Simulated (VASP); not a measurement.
# LaTiO3 (Pm-3m) in VASP: further runs

LaTiO3 is run at these levels: r2SCAN; tasks: single point.

Everything below comes from runs of VASP 6.6.1. Logs are shortened: lines on timing, memory, paths and dates and some standing lists are left out, and cuts for length are marked.

**1. The cell of the first run**

The structure is cubic, space group Pm-3m (No. 221). The conventional cell has a = 3.927 Å, b = 3.927 Å, c = 3.927 Å, α = 90.00°, β = 90.00°, γ = 90.00°. O (site symmetry 4/mmm) has 2 Ti at 1.96 Å within 2.6 Å. Within 2.6 Å of Ti (site symmetry m-3m) lie 6 O at 1.96 Å. La (site symmetry m-3m) has 12 O at 2.78 Å and 8 Ti at 3.40 Å within 3.7 Å.

**2. Single point, r2SCAN**

File POSCAR:

```
LaTiO3
1.0
    3.9270920000      0.0000000000      0.0000000000
    0.0000000000      3.9270920000      0.0000000000
    0.0000000000      0.0000000000      3.9270920000
O Ti La
3 1 1
Direct
    0.5000000000      0.5000000000      0.0000000000
    0.0000000000      0.5000000000      0.5000000000
    0.5000000000      0.0000000000      0.5000000000
    0.5000000000      0.5000000000      0.5000000000
    0.0000000000      0.0000000000      0.0000000000
```

File INCAR.step1:

```
PREC     = Accurate       # precision mode
ENCUT    = 660            # plane-wave cutoff, eV
ISMEAR   = -1             # smearing method
SIGMA    = 0.1            # smearing width, eV
LREAL    = False          # projectors in reciprocal space
LASPH    = True           # aspherical terms in the spheres
NELM     = 200            # most SCF steps
NBANDS   = 28             # bands
GGA      = PE             # functional
ALGO     = Normal         # electronic algorithm
EDIFF    = 1E-5           # SCF threshold, eV
LWAVE    = True           # write WAVECAR
LCHARG   = False          # write CHGCAR
GGA_COMPAT= False        
LMAXMIX  = 6              # l up to which the mixer works
```

File INCAR.step2:

```
PREC     = Accurate       # precision mode
ENCUT    = 660            # plane-wave cutoff, eV
EDIFF    = 1E-6           # SCF threshold, eV
ISMEAR   = -1             # smearing method
SIGMA    = 0.1            # smearing width, eV
LREAL    = False          # projectors in reciprocal space
LASPH    = True           # aspherical terms in the spheres
NELM     = 200            # most SCF steps
ALGO     = Normal         # electronic algorithm
ISIF     = 2              # what is computed and relaxed
LWAVE    = False          # write WAVECAR
LCHARG   = True           # write CHGCAR
METAGGA  = R2SCAN         # meta-GGA
LMIXTAU  = True         
LELF     = True           # ELF
LVHAR    = True         
NBANDS   = 28             # bands
ISTART   = 1            
GGA_COMPAT= False        
LMAXMIX  = 6              # l up to which the mixer works
```

File KPOINTS:

```
Automatic mesh
0
Gamma
  5 5 5
```

Potentials or basis: VASP PAW PBE potentials, release 64 (O, Ti_sv, La).

Command:

```console
$ cat potpaw_PBE.64/O/POTCAR potpaw_PBE.64/Ti_sv/POTCAR potpaw_PBE.64/La/POTCAR > POTCAR
$ cp INCAR.step1 INCAR
$ mpirun -np 1 vasp_std > vasp.out
$ cp INCAR.step2 INCAR
$ mpirun -np 1 vasp_std > vasp.out
```

OUTCAR:

```text
PREC = Accurate
   ENCUT = 660
   EDIFF = 1E-6
   ISMEAR = -1
   LREAL = False
   LASPH = True
   NELM = 200
   ISIF = 2
   METAGGA = R2SCAN
   ISTART = 1

 ion  position               nearest neighbor table
   1  0.500  0.500  0.000-   4 1.96   4 1.96   5 2.78   5 2.78   5 2.78   5 2.78
   2  0.000  0.500  0.500-   4 1.96   4 1.96   5 2.78   5 2.78   5 2.78   5 2.78
   3  0.500  0.000  0.500-   4 1.96   4 1.96   5 2.78   5 2.78   5 2.78   5 2.78
   4  0.500  0.500  0.500-   1 1.96   2 1.96   3 1.96   1 1.96   3 1.96   2 1.96
   5  0.000  0.000  0.000-   1 2.78   2 2.78   3 2.78   2 2.78   3 2.78   1 2.78   2 2.78   2 2.78
                             1 2.78   3 2.78   3 2.78   1 2.78

  LATTYP: Found a simple cubic cell.
 ALAT       =     3.9270920000

  Lattice vectors:

 A1 = (   3.9270920000,   0.0000000000,   0.0000000000)
 A2 = (   0.0000000000,   3.9270920000,   0.0000000000)
 A3 = (   0.0000000000,   0.0000000000,   3.9270920000)

Analysis of symmetry for initial positions (statically):
=====================================================================
 Subroutine PRICEL returns:
 Original cell was already a primitive cell.

 Routine SETGRP: Setting up the symmetry group for a
 simple cubic supercell.

 Subroutine GETGRP returns: Found 48 space group operations
 (whereof 48 operations were pure point group operations)
 out of a pool of 48 trial point group operations.

The static configuration has the point symmetry O_h .

Analysis of symmetry for dynamics (positions and initial velocities):
=====================================================================
 Subroutine PRICEL returns:
 Original cell was already a primitive cell.

 Routine SETGRP: Setting up the symmetry group for a
 simple cubic supercell.

 Subroutine GETGRP returns: Found 48 space group operations
 (whereof 48 operations were pure point group operations)
 out of a pool of 48 trial point group operations.

The dynamic configuration has the point symmetry O_h .

 Subroutine INISYM returns: Found 48 space group operations
 (whereof 48 operations are pure point group operations),
 and found     1 'primitive' translations

----------------------------------------------------------------------------------------

                                     Primitive cell

  volume of cell :      60.5638

  direct lattice vectors                    reciprocal lattice vectors
     3.927092000  0.000000000  0.000000000     0.254641348  0.000000000  0.000000000
     0.000000000  3.927092000  0.000000000     0.000000000  0.254641348  0.000000000
     0.000000000  0.000000000  3.927092000     0.000000000  0.000000000  0.254641348

  length of vectors
     3.927092000  3.927092000  3.927092000     0.254641348  0.254641348  0.254641348

  position of ions in fractional coordinates (direct lattice)
     0.500000000  0.500000000  0.000000000
     0.000000000  0.500000000  0.500000000
     0.500000000  0.000000000  0.500000000
     0.500000000  0.500000000  0.500000000
     0.000000000  0.000000000  0.000000000

  ion indices of the primitive-cell ions
   primitive index   ion index
                 1           1
                 2           2
                 3           3
                 4           4
                 5           5

----------------------------------------------------------------------------------------

 KPOINTS: Automatic mesh

Automatic generation of k-mesh.
 Grid dimensions read from file:
 generate k-points for:    5    5    5

 Generating k-lattice:

  Cartesian coordinates                     Fractional coordinates (reciprocal lattice)
     0.050928270  0.000000000  0.000000000     0.200000000  0.000000000  0.000000000
     0.000000000  0.050928270  0.000000000     0.000000000  0.200000000  0.000000000
     0.000000000  0.000000000  0.050928270     0.000000000  0.000000000  0.200000000

  Length of vectors
     0.050928270  0.050928270  0.050928270

  Shift w.r.t. Gamma in fractional coordinates (k-lattice)
     0.000000000  0.000000000  0.000000000

 Subroutine IBZKPT returns following result:
 ===========================================

 Found     10 irreducible k-points:

 Following reciprocal coordinates:
            Coordinates               Weight
  0.000000  0.000000  0.000000      1.000000
  0.200000  0.000000  0.000000      6.000000
  0.400000  0.000000  0.000000      6.000000
  0.200000  0.200000  0.000000     12.000000
  0.400000  0.200000  0.000000     24.000000
  0.400000  0.400000  0.000000     12.000000
  0.200000  0.200000  0.200000      8.000000
  0.400000  0.200000  0.200000     24.000000
  0.400000  0.400000  0.200000     24.000000
  0.400000  0.400000  0.400000      8.000000
   k-points           NKPTS =     10   k-points in BZ     NKDIM =     10   number of bands    NBANDS=     28
   number of dos      NEDOS =    301   number of ions     NIONS =      5
   total plane-waves  NPLWV =  46656
   dimension x,y,z NGX =    36 NGY =   36 NGZ =   36
   dimension x,y,z NGXF=    72 NGYF=   72 NGZF=   72
   ions per type =               3   1   1
   NGX,Y,Z   is equivalent  to a cutoff of  15.24, 15.24, 15.24 a.u.
   NGXF,Y,Z  is equivalent  to a cutoff of  30.48, 30.48, 30.48 a.u.
 SYSTEM =  unknown system
   PREC   = accura    normal or accurate (medium, high low for compatibility)
   ISTART =      1    job   : 0-new  1-cont  2-samecut
   ICHARG =      0    charge: 1-file 2-atom 10-const
   ISPIN  =      1    spin polarized calculation?
   LNONCOLLINEAR =      F non collinear calculations
   LSORBIT =      F    spin-orbit coupling
   LASPH  =      T    aspherical Exc in radial PAW
   ENCUT  =  660.0 eV  48.51 Ry    6.96 a.u.   8.23  8.23  8.23*2*pi/ulx,y,z
   NELM   =    200;   NELMIN=  2; NELMDL=  0     # of ELM steps
   EDIFF  = 0.1E-05   stopping-criterion for ELM
   LREAL  =      F    real-space projection
   EDIFFG = 0.1E-04   stopping-criterion for IOM
   NSW    =      0    number of steps for IOM
   IBRION =     -1    ionic relax: 0-MD 1-quasi-New 2-CG
   NFREE  =      0    steps in history (QN), initial steepest desc. (CG)
   ISIF   =      2    stress and relaxation
   ISYM   =      2    0-nonsym 1-usesym 2-fastsym
   POTIM  = 0.5000    time-step for ionic-motion
   TEBEG  =    0.0;   TEEND  =   0.0 temperature during run
   PSTRESS=    0.0 pullay stress
   NELECT =      41.0000    total number of electrons
   NUPDOWN=      -1.0000    fix difference up-down
   EMIN   =  10.00;   EMAX   =-10.00  energy-range for DOS
   EFERMI =   0.00;   METHOD = LEGACY
   ISMEAR =    -1;   SIGMA  =   0.10  broadening in eV -4-tet -1-fermi 0-gaus
   EFERMI_NEDOS =   21; number of points for ismear=-14 and -15
   IALGO  =     38    algorithm
   IMIX   =      4    mixing-type and parameters
     AMIX     =   0.40;   BMIX     =  1.00
     AMIX_MAG =   1.60;   BMIX_MAG =  1.00
  volume/ion in A,a.u.               =      12.11        81.74
  Fermi-wavevector in a.u.,A,eV,Ry     =   1.437469  2.716422 28.113937  2.066316
  Thomas-Fermi vector in A             =   2.556543
   LORBIT       =      0    0 simple, 1 ext, 2 COOP (PROOUT), +10 PAW based schemes
   METAGGA = R2SCAN    functional components
   LHFCALC =     F    Hartree Fock is set to
   AEXX    =    0.0000 exact exchange contribution
   IVDW    =     0    specifies the selected vdW correction
   LEPSILON=     F    determine dielectric tensor
   LRPA    =     F    only Hartree local field effects (RPA)
 non-spin polarized calculation
  energy-cutoff  :      660.00
  volume of cell :       60.56
 maximum number of plane-waves:      2340
 NGX is ok and might be reduce to    36
   NGX = 17   NGY = 17   NGZ = 17

 number of electron      41.0000008 magnetization

 Free energy of the ion-electron system (eV)
  ---------------------------------------------------
  ext. energy  EPLUGINS =         0.00000000
  ---------------------------------------------------
  free energy    TOTEN  =       -78.12145992 eV

  energy without entropy =      -78.02250842  energy(sigma->0) =      -78.07198417

 E-fermi :  11.0537     XC(G=0): -12.3511

 val. band max:       11.0336728160   @ k =   0.2000   0.2000   0.0000
 cond. band min:      11.0627127151   @ k =   0.4000   0.2000   0.0000
 fundamental gap:      0.0290398990
 Fermi energy:        11.0537028300

 k-point     1 :       0.0000    0.0000    0.0000
  band No.  band energies     occupation
      1     -49.6966      2.00000
      2     -24.9961      2.00000
      3     -24.9961      2.00000
      4     -24.9961      2.00000
      5     -24.4088      2.00000
      6     -11.1895      2.00000
[... 20 lines left out ...]
     27      12.4455      0.00000
     28      12.4455      0.00000

 k-point     2 :       0.2000    0.0000    0.0000
  band No.  band energies     occupation
      1     -49.6960      2.00000
      2     -25.0467      2.00000
      3     -24.9948      2.00000
      4     -24.9948      2.00000
      5     -24.3709      2.00000
      6     -11.2969      2.00000
[... 20 lines left out ...]
     27      12.4412      0.00000
     28      12.4412      0.00000

 k-point     3 :       0.4000    0.0000    0.0000
  band No.  band energies     occupation
      1     -49.6949      2.00000
      2     -25.1212      2.00000
      3     -24.9928      2.00000
      4     -24.9928      2.00000
      5     -24.3159      2.00000
      6     -11.5781      2.00000
[... 20 lines left out ...]
     27      12.4649      0.00000
     28      12.5176      0.00000

 k-point     4 :       0.2000    0.2000    0.0000
  band No.  band energies     occupation
      1     -49.6953      2.00000
      2     -25.0500      2.00000
      3     -25.0294      2.00000
      4     -24.9936      2.00000
      5     -24.3471      2.00000
      6     -11.2551      2.00000
[... 20 lines left out ...]
     27      12.3929      0.00000
     28      12.5021      0.00000

 k-point     5 :       0.4000    0.2000    0.0000
  band No.  band energies     occupation
      1     -49.6943      2.00000
      2     -25.1083      2.00000
      3     -25.0286      2.00000
      4     -24.9916      2.00000
      5     -24.3113      2.00000
      6     -11.3646      2.00000
[... 20 lines left out ...]
     27      12.4081      0.00000
     28      12.5001      0.00000

 k-point     6 :       0.4000    0.4000    0.0000
  band No.  band energies     occupation
      1     -49.6932      2.00000
      2     -25.0898      2.00000
      3     -25.0830      2.00000
      4     -24.9897      2.00000
      5     -24.3041      2.00000
      6     -10.9533      2.00000
[... 20 lines left out ...]
     27      12.4094      0.00000
     28      12.4547      0.00000

 k-point     7 :       0.2000    0.2000    0.2000
  band No.  band energies     occupation
      1     -49.6947      2.00000
      2     -25.0484      2.00000
      3     -25.0280      2.00000
      4     -25.0280      2.00000
      5     -24.3301      2.00000
      6     -11.1557      2.00000
[... 20 lines left out ...]
     27      12.4255      0.00000
     28      12.4255      0.00000

 k-point     8 :       0.4000    0.2000    0.2000
  band No.  band energies     occupation
      1     -49.6936      2.00000
      2     -25.0990      2.00000
      3     -25.0282      2.00000
      4     -25.0257      2.00000
      5     -24.3038      2.00000
      6     -11.1516      2.00000
[... 20 lines left out ...]
     27      12.4397      0.00000
     28      12.4740      0.00000

 k-point     9 :       0.4000    0.4000    0.2000
  band No.  band energies     occupation
      1     -49.6926      2.00000
      2     -25.0859      2.00000
      3     -25.0813      2.00000
      4     -25.0242      2.00000
      5     -24.2915      2.00000
      6     -10.7404      2.00000
[... 20 lines left out ...]
     27      12.4130      0.00000
     28      12.6402      0.00000

 k-point    10 :       0.4000    0.4000    0.4000
  band No.  band energies     occupation
      1     -49.6916      2.00000
      2     -25.0801      2.00000
      3     -25.0786      2.00000
      4     -25.0786      2.00000
      5     -24.2709      2.00000
      6     -10.3308      2.00000
[... 20 lines left out ...]
     27      12.5876      0.00000
     28      12.9076      0.00000

------------------------ aborting loop because EDIFF is reached ----------------------------------------

  FORCE on cell =-STRESS in cart. coord.  units (eV):
  Direction    XX          YY          ZZ          XY          YZ          ZX
  --------------------------------------------------------------------------------------
  -------------------------------------------------------------------------------------
  Total        0.5843168      0.5843168      0.5843168     -0.0000000      0.0000000     -0.0000000
  in kB       15.4577299     15.4577299     15.4577299     -0.0000000      0.0000000     -0.0000000
  external PRESSURE =      15.4577299 kB  Pullay stress =       0.0000000 kB

 VOLUME and BASIS-vectors are now :
 -----------------------------------------------------------------------------
  energy-cutoff  :      660.00
  volume of cell :       60.56
      direct lattice vectors                 reciprocal lattice vectors
     3.927092000  0.000000000  0.000000000     0.254641348  0.000000000  0.000000000
     0.000000000  3.927092000  0.000000000     0.000000000  0.254641348  0.000000000
     0.000000000  0.000000000  3.927092000     0.000000000  0.000000000  0.254641348

 POSITION                                       TOTAL-FORCE (eV/Angst)
 -----------------------------------------------------------------------------------
      1.96355      1.96355      0.00000         0.000000      0.000000      0.000000
      0.00000      1.96355      1.96355         0.000000      0.000000      0.000000
      1.96355      0.00000      1.96355         0.000000      0.000000      0.000000
      1.96355      1.96355      1.96355         0.000000      0.000000      0.000000
      0.00000      0.00000      0.00000         0.000000      0.000000      0.000000
 -----------------------------------------------------------------------------------
    total drift:                               -0.000000      0.000000      0.000000

  FREE ENERGIE OF THE ION-ELECTRON SYSTEM (eV)
  ---------------------------------------------------
  free  energy   TOTEN  =       -78.1214599219 eV

  energy  without entropy=      -78.0225084196  energy(sigma->0) =      -78.07198417
```

It took 2.2 min on 1 thread of Intel Xeon Platinum 8259CL at 2.50GHz (Skylake/Cascade Lake), shared host; peak memory 0.23 GiB.

What came out:

- Free energy: -78.1215 eV
- Pressure: 1.5 GPa
- Band gap on the k mesh: zero (an odd number of electrons rules out a gap without spin polarisation)

Levels at points of the mesh, in eV from the Fermi level:
| k point | band 17 | band 18 | band 19 | band 20 | band 21 | band 22 | band 23 | band 24 |
| --- | --- | --- | --- | --- | --- | --- | --- | --- |
| (0.00, 0.00, 0.00) | -5.56 | -4.26 | -4.26 | -4.26 | -0.81 | -0.81 | -0.81 | -0.20 |

Caveat: the PAW data sets were made with another functional, which shifts forces and pressure a little; spin-orbit coupling is left out, which moves the levels of the heavy elements; an odd number of electrons without spin polarisation forces a metal; a magnetic or distorted state may lie lower; semilocal functionals often make such compounds metallic where correlation or magnetic order opens a gap, which also shifts bond lengths.

(Continued in part 2 of 2.)
